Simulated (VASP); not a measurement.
# FeCoO3 (P4mm) in VASP: single point with LDA+U

Aim: the single point of FeCoO3 with LDA+U.

Everything below comes from runs of VASP 6.6.1. Logs are shortened: lines on timing, memory, paths and dates and some standing lists are left out, and cuts for length are marked.

**1. Starting point**

The structure is tetragonal, space group P4mm (No. 99). Conventional cell: a = 3.390 Å, b = 3.390 Å, c = 3.547 Å, α = 90.00°, β = 90.00°, γ = 90.00°. Fe (site symmetry 4mm) has 8 O at 2.22 to 2.42 Å as nearest neighbours. Co (site symmetry 4mm) is surrounded by 5 O at 1.55 to 1.71 Å. Around O (site symmetry 4mm) lie 1 Co at 1.55 Å. O (site symmetry 2mm) has 2 Co at 1.71 Å as nearest neighbours.

The cell was built by a generator and needn't be a form met in nature.

**2. Single point, LDA+U, non-collinear spin, typed start**

INCAR

```
SYSTEM = FeCoO3
  PREC = Accurate
  ENCUT = 520
  EDIFF = 1E-6
  ISMEAR = -1
  SIGMA = 0.1
  LREAL = .False.
  LASPH = .True.
  NELM = 150
  ALGO = Normal
  ISIF = 2
  LWAVE = .False.
  LCHARG = .False.
  LNONCOLLINEAR = .True.
  MAGMOM = -0.847 -1.729 3.506 -1.882 -2.225 0.711 0 0 0 0 0 0 0 0 0
  LORBIT = 11
  LMAXMIX = 4
  LDAU = .True.
  LDAUTYPE = 2
  LDAUL = 2 -1 -1
  LDAUU = 1.77 0 0
  LDAUJ = 0 0 0
  LDAUPRINT = 1
  NBANDS = 50
```

KPOINTS

```
Automatic mesh
0
Gamma
  5 5 5
  0 0 0
```

POSCAR

```
FeCoO3
1.0
    3.3904558800      0.0000000000      0.0000000000
    0.0000000000      3.3904558800      0.0000000000
    0.0000000000      0.0000000000      3.5473068000
Fe Co O
1 1 3
Direct
    0.0000000000      0.0000000000      0.0000000000
    0.5000000000      0.5000000000      0.5325000000
    0.5000000000      0.5000000000      0.0960000000
    0.5000000000      0.0000000000      0.5960000000
    0.0000000000      0.5000000000      0.5960000000
```

Potentials or basis: VASP PAW LDA potentials, release 64 (Fe, Co, O).

Started as:

```
> cat potpaw_LDA.64/Fe/POTCAR potpaw_LDA.64/Co/POTCAR potpaw_LDA.64/O/POTCAR > POTCAR
> mpirun -np 1 vasp_ncl > vasp.out
```

OUTCAR:

```text
SYSTEM = FeCoO3
   PREC = Accurate
   ENCUT = 520
   EDIFF = 1E-6
   ISMEAR = -1
   LREAL = .False.
   LASPH = .True.
   NELM = 150
   ISIF = 2
   LNONCOLLINEAR = .True.
   LORBIT = 11

 ion  position               nearest neighbor table
   1  0.000  0.000  0.000-   4 2.22   5 2.22   5 2.22   4 2.22   3 2.42   3 2.42   3 2.42   3 2.42
                             2 2.92   2 2.92   2 2.92   2 2.92   2 3.05   2 3.05   2 3.05   2 3.05
   2  0.500  0.500  0.532-   3 1.55   4 1.71   5 1.71   4 1.71   5 1.71   3 2.00   1 2.92   1 2.92
                             1 2.92   1 2.92   1 3.05   1 3.05   1 3.05   1 3.05
   3  0.500  0.500  0.096-   2 1.55   2 2.00   1 2.42   1 2.42   1 2.42   1 2.42
   4  0.500  0.000  0.596-   2 1.71   2 1.71   1 2.22   1 2.22
   5  0.000  0.500  0.596-   2 1.71   2 1.71   1 2.22   1 2.22

  LATTYP: Found a simple tetragonal cell.
 ALAT       =     3.3904558800
 C/A-ratio  =     1.0462624867

  Lattice vectors:

 A1 = (   3.3904558800,   0.0000000000,   0.0000000000)
 A2 = (   0.0000000000,   3.3904558800,   0.0000000000)
 A3 = (   0.0000000000,   0.0000000000,   3.5473068000)

Analysis of symmetry for initial positions (statically):
=====================================================================
 Subroutine PRICEL returns:
 Original cell was already a primitive cell.

 Routine SETGRP: Setting up the symmetry group for a
 simple tetragonal supercell.

 Subroutine GETGRP returns: Found  8 space group operations
 (whereof  8 operations were pure point group operations)
 out of a pool of 16 trial point group operations.

The static configuration has the point symmetry C_4v.

Analysis of symmetry for dynamics (positions and initial velocities):
=====================================================================
 Subroutine PRICEL returns:
 Original cell was already a primitive cell.

 Routine SETGRP: Setting up the symmetry group for a
 simple tetragonal supercell.

 Subroutine GETGRP returns: Found  8 space group operations
 (whereof  8 operations were pure point group operations)
 out of a pool of 16 trial point group operations.

The dynamic configuration has the point symmetry C_4v.

Analysis of structural, dynamic, and magnetic symmetry:
=====================================================================
 Subroutine PRICEL returns:
 Original cell was already a primitive cell.

 Routine SETGRP: Setting up the symmetry group for a
 simple tetragonal supercell.

 Subroutine GETGRP returns: Found  1 space group operations
 (whereof  1 operations were pure point group operations)
 out of a pool of 16 trial point group operations.

The overall configuration has the point symmetry C_1 .

 Subroutine INISYM returns: Found  1 space group operations
 (whereof  1 operations are pure point group operations),
 and found     1 'primitive' translations

----------------------------------------------------------------------------------------

                                     Primitive cell

  volume of cell :      40.7770

  direct lattice vectors                    reciprocal lattice vectors
     3.390455880  0.000000000  0.000000000     0.294945587  0.000000000  0.000000000
     0.000000000  3.390455880  0.000000000     0.000000000  0.294945587  0.000000000
     0.000000000  0.000000000  3.547306800     0.000000000  0.000000000  0.281904007

  length of vectors
     3.390455880  3.390455880  3.547306800     0.294945587  0.294945587  0.281904007

[... 129 lines left out ...]
 onsite density matrix

spin component  1

  0.9246  0.0000  0.0000  0.0000 -0.0000      0.0000  0.0000 -0.0000 -0.0000 -0.0000
  0.0000  0.9244 -0.0000  0.0000  0.0000     -0.0000 -0.0000 -0.0000 -0.0000  0.0000
  0.0000 -0.0000  0.9250 -0.0000  0.0000      0.0000  0.0000 -0.0000 -0.0000  0.0000
  0.0000  0.0000 -0.0000  0.9244 -0.0000      0.0000  0.0000  0.0000  0.0000 -0.0000
 -0.0000  0.0000  0.0000 -0.0000  0.9228      0.0000 -0.0000 -0.0000  0.0000 -0.0000
[... 19 lines left out ...]
  0.2697  0.0000  0.0000  0.0000  0.0000     -0.0000 -0.0000 -0.0000 -0.0000 -0.0000
  0.0000  0.2419 -0.0000  0.0000 -0.0000      0.0000  0.0000 -0.0000  0.0000  0.0000
  0.0000 -0.0000  0.3992 -0.0000  0.0000      0.0000  0.0000  0.0000 -0.0000  0.0000
  0.0000  0.0000 -0.0000  0.2419  0.0000      0.0000 -0.0000  0.0000  0.0000 -0.0000
  0.0000 -0.0000  0.0000  0.0000  0.2544      0.0000 -0.0000 -0.0000  0.0000  0.0000

 occupancies and eigenvectors

  o =  0.1920  v = -0.0000  0.0006  0.0000  0.0016 -0.0000 -0.0000  0.6957 -0.0000 -0.5153  0.0000      0.0000 -0.2024  0.0000  0.1509 -0.0000 -0.0000 -0.3432  0.0000  0.2627 -0.0000
  o =  0.1920  v =  0.0000 -0.0575 -0.0000 -0.0747 -0.0000  0.0000 -0.5770 -0.0000 -0.7730  0.0000      0.0000  0.1396  0.0000  0.1882 -0.0000  0.0000  0.0405 -0.0000  0.0645 -0.0000
  o =  0.2055  v = -0.0000 -0.0000  0.0000  0.0000  0.1464 -0.0000 -0.0000 -0.0000  0.0000  0.9557      0.0000  0.0000  0.0000 -0.0000 -0.2058 -0.0000 -0.0000  0.0000  0.0000  0.1515
  o =  0.2218  v =  0.2525  0.0000 -0.0000  0.0000  0.0000  0.4304  0.0000 -0.0000  0.0000  0.0000      0.0000 -0.0000  0.0000 -0.0000 -0.0000  0.8666 -0.0000 -0.0000  0.0000  0.0000
  o =  0.3608  v = -0.0000  0.0000 -0.1673  0.0000 -0.0000 -0.0000  0.0000 -0.9343  0.0000  0.0000      0.0000 -0.0000  0.1892 -0.0000 -0.0000 -0.0000 -0.0000 -0.2515  0.0000 -0.0000
  o =  0.9634  v = -0.0001  0.0000  0.8684  0.0000 -0.0000  0.0000 -0.0000 -0.2006 -0.0000  0.0000      0.0000 -0.0000 -0.4267 -0.0000 -0.0000  0.0000 -0.0000 -0.1535 -0.0000  0.0000
  o =  0.9717  v =  0.0001 -0.0000  0.0000  0.0000  0.7328 -0.0000  0.0000 -0.0000 -0.0000  0.0626      0.0000  0.0000 -0.0000 -0.0000  0.6318 -0.0000  0.0000 -0.0000 -0.0000 -0.2447
  o =  0.9724  v =  0.9676 -0.0000  0.0001 -0.0000 -0.0001 -0.1123 -0.0000 -0.0000  0.0000 -0.0000      0.0000 -0.0000 -0.0000  0.0000 -0.0001 -0.2262  0.0000 -0.0000  0.0000  0.0000
  o =  0.9743  v = -0.0000 -0.5590 -0.0000  0.3506  0.0000  0.0000 -0.0770  0.0000  0.0442 -0.0000      0.0000 -0.6072  0.0000  0.3634 -0.0000  0.0000  0.2012  0.0000 -0.1241 -0.0000
  o =  0.9743  v = -0.0000 -0.4612  0.0000 -0.7616 -0.0000  0.0000  0.0055  0.0000  0.0140  0.0000      0.0000 -0.2055  0.0000 -0.3182  0.0000  0.0000  0.1317 -0.0000  0.2150 -0.0000

 number of electron      34.9999983 magnetization      -1.0345664     -2.0825503      4.1503568

 Free energy of the ion-electron system (eV)
  ---------------------------------------------------
  ext. energy  EPLUGINS =         0.00000000
  ---------------------------------------------------
  free energy    TOTEN  =       -34.92841864 eV

  energy without entropy =      -34.84107114  energy(sigma->0) =      -34.88474489

 E-fermi :   7.6308     XC(G=0): -13.3928

 val. band max:        7.6292670622   @ k =   0.0000   0.2000   0.2000
 cond. band min:       7.6875030988   @ k =  -0.2000  -0.2000   0.0000
 fundamental gap:      0.0582360366
 Fermi energy:         7.6307724683

 k-point     1 :       0.0000    0.0000    0.0000
  band No.  band energies     occupation
      1     -14.0600      1.00000
      2     -13.7516      1.00000
      3     -11.3310      1.00000
      4     -11.0885      1.00000
      5     -10.9935      1.00000
      6     -10.7448      1.00000
[... 1189 lines left out ...]
     46      13.9502      0.00000
     47      16.7798      0.00000

 [... further k-points ...]

 [bands above 47 left out]

------------------------ aborting loop because EDIFF is reached ----------------------------------------

  FORCE on cell =-STRESS in cart. coord.  units (eV):
  Direction    XX          YY          ZZ          XY          YZ          ZX
  --------------------------------------------------------------------------------------
  -------------------------------------------------------------------------------------
  Total        9.1968431      9.1968561     15.2060860     -0.0000029     -0.0000033     -0.0000211
  in kB      361.3552855    361.3557964    597.4658379     -0.0001152     -0.0001291     -0.0008288
  external PRESSURE =     440.0589733 kB  Pullay stress =       0.0000000 kB

 VOLUME and BASIS-vectors are now :
 -----------------------------------------------------------------------------
  energy-cutoff  :      520.00
  volume of cell :       40.78
      direct lattice vectors                 reciprocal lattice vectors
     3.390455880  0.000000000  0.000000000     0.294945587  0.000000000  0.000000000
     0.000000000  3.390455880  0.000000000     0.000000000  0.294945587  0.000000000
     0.000000000  0.000000000  3.547306800     0.000000000  0.000000000  0.281904007

 POSITION                                       TOTAL-FORCE (eV/Angst)
 -----------------------------------------------------------------------------------
      0.00000      0.00000      0.00000         0.000001      0.000001     -1.389546
      1.69523      1.69523      1.88894         0.000057      0.000001      6.176380
      1.69523      1.69523      0.34054         0.000001     -0.000000     -7.748849
      1.69523      0.00000      2.11419         0.000002     -0.000001      1.481006
      0.00000      1.69523      2.11419        -0.000060     -0.000000      1.481009
 -----------------------------------------------------------------------------------
    total drift:                               -0.000001     -0.000003      0.000480

  FREE ENERGIE OF THE ION-ELECTRON SYSTEM (eV)
  ---------------------------------------------------
  free  energy   TOTEN  =       -34.9284186437 eV

  energy  without entropy=      -34.8410711375  energy(sigma->0) =      -34.88474489

 total charge

# of ion       s       p       d       tot
------------------------------------------
    1        0.246   0.272   6.011   6.529
    2        0.639   1.174   7.761   9.574
    3        1.578   3.483   0.000   5.061
    4        1.572   3.504   0.000   5.076
    5        1.572   3.504   0.000   5.076
--------------------------------------------------
tot          5.606  11.937  13.772  31.315

 magnetization (x)

# of ion       s       p       d       tot
------------------------------------------
    1       -0.005  -0.005  -0.800  -0.810
    2        0.000   0.000  -0.064  -0.064
    3       -0.002  -0.041   0.000  -0.042
    4       -0.002  -0.039   0.000  -0.042
    5       -0.002  -0.039   0.000  -0.042
--------------------------------------------------
tot         -0.011  -0.124  -0.864  -1.000

 magnetization (y)

# of ion       s       p       d       tot
------------------------------------------
    1       -0.010  -0.010  -1.611  -1.632
    2        0.000   0.000  -0.129  -0.128
    3       -0.003  -0.082   0.000  -0.085
    4       -0.004  -0.079   0.000  -0.084
    5       -0.004  -0.079   0.000  -0.084
--------------------------------------------------
tot         -0.022  -0.250  -1.740  -2.012

 magnetization (z)

# of ion       s       p       d       tot
------------------------------------------
    1        0.020   0.020   3.212   3.252
    2       -0.001  -0.001   0.256   0.255
    3        0.007   0.163   0.000   0.170
    4        0.009   0.158   0.000   0.167
    5        0.009   0.158   0.000   0.167
--------------------------------------------------
tot          0.044   0.499   3.468   4.011
```

Wall time 15 min (1 thread of Intel Xeon Platinum 8375C at 2.90GHz (Ice Lake), shared host); peak memory 0.46 GiB.

Results:

```yaml
Free_energy: -34.9284 eV
Pressure: 44.0 GPa
Largest_force: 7.749 eV/Å
Band_gap_on_the_k_mesh: none (metal or under the smearing width)
Net_moment: 4.76 μB per cell
Valence_electrons_inside_the_program's_atomic_spheres: Fe 6.53; Co 9.57; O 5.06, 5.08
```

Forces on the atoms (eV/Å):
```
Fe   0.000  0.000 -1.390
Co   0.000  0.000  6.176
O    0.000  0.000 -7.749
O    0.000  0.000  1.481
O    0.000  0.000  1.481
```

Stress tensor (GPa, compression positive):
```
36.14  0.00  0.00
 0.00 36.14  0.00
 0.00  0.00 59.75
```

Moments on the atoms (μB; x, y, z):
```
Fe  -0.81 -1.63  3.25
Co  -0.06 -0.13  0.26
O   -0.04 -0.09  0.17
O   -0.04 -0.08  0.17
O   -0.04 -0.08  0.17
```

Caveat: the k mesh is coarse (spacing up to 0.37 Å⁻¹), so the values aren't converged; the pressure on the cell as given is tens of GPa; forces of over 1 eV/Å show positions far from the minimum, so gaps and moduli don't describe the material at rest. The state reached can hang on the start; a lower one may exist.
